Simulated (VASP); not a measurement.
All values below come from PBE GGA, VASP's PBE PAW potentials (set 64) (plane waves; VASP 6.6.1).

A VASP calculation is set up with these files.

File POSCAR:
```
Co
1
    1.2451398260    -2.1566456721     0.0000000000
    1.2451398260     2.1566456721     0.0000000000
    0.0000000000     0.0000000000     4.0231992265
Co
2
Direct
  0.3333330000   0.6666670000   0.2500000000
  0.6666670000   0.3333330000   0.7500000000
```

### INCAR
```
SYSTEM = Co
PREC = Accurate
ENCUT = 400
EDIFF = 1E-6
NELM = 100
ALGO = Normal
LREAL = .FALSE.
LASPH = .TRUE.
ISMEAR = 0
SIGMA = 0.05
GGA = PE
LMAXMIX = 4
ISPIN = 2
MAGMOM = 1.6 -1.6
LORBIT = 11
LWAVE = .FALSE.
LCHARG = .FALSE.
ISIF = 2
```

File KPOINTS:
```
Automatic
0
G
  18 18 10
```

POTCAR, in this order: Co (PBE.64 set). Program: vasp_std.

Output

**OUTCAR**
```
 ion  position               nearest neighbor table
   1  0.333  0.667  0.250-   2 2.47   2 2.47   2 2.47   2 2.47   2 2.47   2 2.47
   2  0.667  0.333  0.750-   1 2.47   1 2.47   1 2.47   1 2.47   1 2.47   1 2.47
  LATTYP: Found a hexagonal cell.
 ALAT       =     2.4902798520
 C/A-ratio  =     1.6155610878
 Subroutine PRICEL returns:
 Original cell was already a primitive cell.
 Subroutine GETGRP returns: Found 24 space group operations
The static configuration has the point symmetry D_3d.
 The point group associated with its full space group is D_6h.
The dynamic configuration has the point symmetry D_3d.
The overall configuration has the point symmetry D_3d.
 Subroutine INISYM returns: Found 24 space group operations
 Subroutine IBZKPT returns following result:
 Found    222 irreducible k-points:

 Following reciprocal coordinates:
            Coordinates               Weight
  0.000000  0.000000  0.000000      1.000000
  0.055556 -0.000000  0.000000      6.000000
  0.111111 -0.000000  0.000000      6.000000
  0.166667 -0.000000  0.000000      6.000000
  0.222222 -0.000000  0.000000      6.000000
  0.277778  0.000000  0.000000      6.000000
  0.333333  0.000000  0.000000      6.000000
  0.388889  0.000000  0.000000      6.000000
  0.444444 -0.000000  0.000000      6.000000
  0.500000 -0.000000  0.000000      3.000000
  0.055556  0.055556  0.000000      6.000000
  0.111111  0.055556  0.000000     12.000000
  0.166667  0.055556  0.000000     12.000000
  0.222222  0.055556  0.000000     12.000000
  0.277778  0.055556  0.000000     12.000000
  0.333333  0.055556  0.000000     12.000000
  0.388889  0.055556  0.000000     12.000000
  0.444444  0.055556  0.000000     12.000000
  0.111111  0.111111  0.000000      6.000000
  0.166667  0.111111  0.000000     12.000000
  0.222222  0.111111  0.000000     12.000000
  0.277778  0.111111  0.000000     12.000000
  0.333333  0.111111  0.000000     12.000000
  0.388889  0.111111  0.000000     12.000000
  0.444444  0.111111  0.000000      6.000000
  0.166667  0.166667  0.000000      6.000000
  0.222222  0.166667  0.000000     12.000000
  0.277778  0.166667  0.000000     12.000000
  0.333333  0.166667  0.000000     12.000000
  0.388889  0.166667  0.000000     12.000000
  0.222222  0.222222  0.000000      6.000000
  0.277778  0.222222  0.000000     12.000000
  0.333333  0.222222  0.000000     12.000000
  0.388889  0.222222  0.000000      6.000000
  0.277778  0.277778  0.000000      6.000000
  0.333333  0.277778  0.000000     12.000000
  0.333333  0.333333  0.000000      2.000000
  0.000000  0.000000  0.100000      2.000000
  0.055556 -0.000000  0.100000     12.000000
  0.111111 -0.000000  0.100000     12.000000
   k-points           NKPTS =    222   k-points in BZ     NKDIM =    222   number of bands    NBANDS=     13
   number of dos      NEDOS =    301   number of ions     NIONS =      2
   total plane-waves  NPLWV =   7168
   dimension x,y,z NGX =    16 NGY =   16 NGZ =   28
   dimension x,y,z NGXF=    32 NGYF=   32 NGZF=   56
   ions per type =               2
   PREC   = accura    normal or accurate (medium, high low for compatibility)
   ISTART =      0    job   : 0-new  1-cont  2-samecut
   ICHARG =      2    charge: 1-file 2-atom 10-const
   ISPIN  =      2    spin polarized calculation?
   LNONCOLLINEAR =      F non collinear calculations
   LSORBIT =      F    spin-orbit coupling
   INIWAV =      1    electr: 0-lowe 1-rand  2-diag
   ENCUT  =  400.0 eV  29.40 Ry    5.42 a.u.   4.06  4.06  6.56*2*pi/ulx,y,z
   NELM   =    100;   NELMIN=  2; NELMDL= -5     # of ELM steps
   EDIFF  = 0.1E-05   stopping-criterion for ELM
...
```

File OSZICAR:
```
       N       E                     dE             d eps       ncg     rms          rms(c)
DAV:   1     0.764606766564E+02    0.76461E+02   -0.73435E+03 11677   0.156E+03
DAV:   2    -0.138623047266E+02   -0.90323E+02   -0.84855E+02 11564   0.277E+02
DAV:   3    -0.160649774798E+02   -0.22027E+01   -0.21006E+01 12459   0.612E+01
DAV:   4    -0.160948018364E+02   -0.29824E-01   -0.29809E-01 16605   0.573E+00
DAV:   5    -0.160952720916E+02   -0.47026E-03   -0.47025E-03 13508   0.625E-01    0.146E+01
DAV:   6    -0.141009965283E+02    0.19943E+01   -0.19029E+01 11794   0.888E+01    0.636E+00
DAV:   7    -0.136560544476E+02    0.44494E+00   -0.24555E+00 12534   0.316E+01    0.271E+00
DAV:   8    -0.136305090765E+02    0.25545E-01   -0.19257E-02 16570   0.227E+00    0.118E+00
DAV:   9    -0.136205085580E+02    0.10001E-01   -0.51624E-03 15651   0.126E+00    0.352E-01
DAV:  10    -0.136186614329E+02    0.18471E-02   -0.11829E-03 16764   0.644E-01    0.992E-02
DAV:  11    -0.136187008078E+02   -0.39375E-04   -0.11871E-04 16711   0.265E-01    0.613E-02
DAV:  12    -0.136187130383E+02   -0.12230E-04   -0.35901E-05 18967   0.142E-01    0.155E-02
DAV:  13    -0.136187162703E+02   -0.32321E-05   -0.11650E-05 15961   0.814E-02    0.934E-03
DAV:  14    -0.136187176257E+02   -0.13554E-05   -0.23849E-06  7107   0.409E-02    0.499E-03
DAV:  15    -0.136187179537E+02   -0.32801E-06   -0.90921E-07  6731   0.180E-02
   1 F= -.13618718E+02 E0= -.13615590E+02  d E =-.625641E-02  mag=    -0.0000
```

### OUTCAR
```
------------------------ aborting loop because EDIFF is reached ----------------------------------------
  FORCE on cell =-STRESS in cart. coord.  units (eV):
  Direction    XX          YY          ZZ          XY          YZ          ZX
  --------------------------------------------------------------------------------------
  Total       -0.9427581     -0.9427583     -0.8885562      0.0000000      0.0000000     -0.0000000
  in kB      -69.9056701    -69.9056850    -65.8865877      0.0000000      0.0000000     -0.0000000
  external PRESSURE =     -68.5659809 kB  Pullay stress =       0.0000000 kB
  volume of cell :       21.61
      direct lattice vectors                 reciprocal lattice vectors
     1.245139826 -2.156645672  0.000000000     0.401561326 -0.231841515  0.000000000
     1.245139826  2.156645672  0.000000000     0.401561326  0.231841515  0.000000000
     0.000000000  0.000000000  4.023199227     0.000000000  0.000000000  0.248558409
 POSITION                                       TOTAL-FORCE (eV/Angst)
 -----------------------------------------------------------------------------------
      1.24514      0.71888      1.00580        -0.000000      0.000000      0.000000
      1.24514     -0.71888      3.01740         0.000000     -0.000000      0.000000
 -----------------------------------------------------------------------------------
    total drift:                                0.000000      0.000000     -0.000031
  FREE ENERGIE OF THE ION-ELECTRON SYSTEM (eV)
  ---------------------------------------------------
  free  energy   TOTEN  =       -13.6187179537 eV

  energy  without entropy=      -13.6124615475  energy(sigma->0) =      -13.61558975

 total charge

# of ion       s       p       d       tot
------------------------------------------
    1        0.486   0.522   7.269   8.277
    2        0.486   0.522   7.269   8.277
--------------------------------------------------
tot          0.972   1.044  14.537  16.554

 magnetization (x)

# of ion       s       p       d       tot
------------------------------------------
    1        0.000   0.006   0.922   0.928
    2       -0.000  -0.006  -0.922  -0.928
--------------------------------------------------
tot          0.000   0.000   0.000   0.000
```
(Selected blocks of OUTCAR.)

**OUTCAR**
```
 val. band max:       10.2996157233   @ k =   0.2222   0.1111   0.3000

 cond. band min:      10.3024585612   @ k =   0.3889   0.2222   0.2000


 Fermi energy:        10.3011987707

 spin component 1

 k-point     1 :       0.0000    0.0000    0.0000
  band No.  band energies     occupation
      1       1.3728      1.00000
      2       5.5724      1.00000
      3       8.1841      1.00000
      4       8.1841      1.00000
      5       8.4419      1.00000
      6       8.9730      1.00000
      7       8.9730      1.00000
      8       9.1857      1.00000
      9       9.1857      1.00000
     10      10.1903      0.99914
     11      10.5156      0.00000
     12      10.5156      0.00000
     13      17.1706      0.00000

 k-point     2 :       0.0556   -0.0000    0.0000
  band No.  band energies     occupation
      1       1.4818      1.00000
      2       5.6417      1.00000
      3       8.1036      1.00000
      4       8.2343      1.00000
      5       8.5050      1.00000
      6       8.8488      1.00000
      7       8.9443      1.00000
      8       9.1573      1.00000
      9       9.2362      1.00000
     10       9.6779      1.00000
     11      10.5246      0.00000
     12      11.2227      0.00000
     13      17.1845      0.00000

 k-point     3 :       0.1111   -0.0000    0.0000
  band No.  band energies     occupation
      1       1.8043      1.00000
      2       5.8357      1.00000
      3       7.9379      1.00000
      4       8.3803      1.00000
      5       8.4442      1.00000
      6       8.6140      1.00000
      7       8.8644      1.00000
      8       9.0980      1.00000
      9       9.3306      1.00000
     10       9.3835      1.00000
     11      10.5482      0.00000
     12      12.1884      0.00000
     13      17.2303      0.00000

 k-point     4 :       0.1667   -0.0000    0.0000
  band No.  band energies     occupation
      1       2.3255      1.00000
...
```

The crystal is Co in the hcp structure, set up here with antiparallel moments on its two sites. This is not its ground state, which is ferromagnetic. The cell was held fixed in this run and is not relaxed for the antiferromagnetic order, hence the large negative pressure.
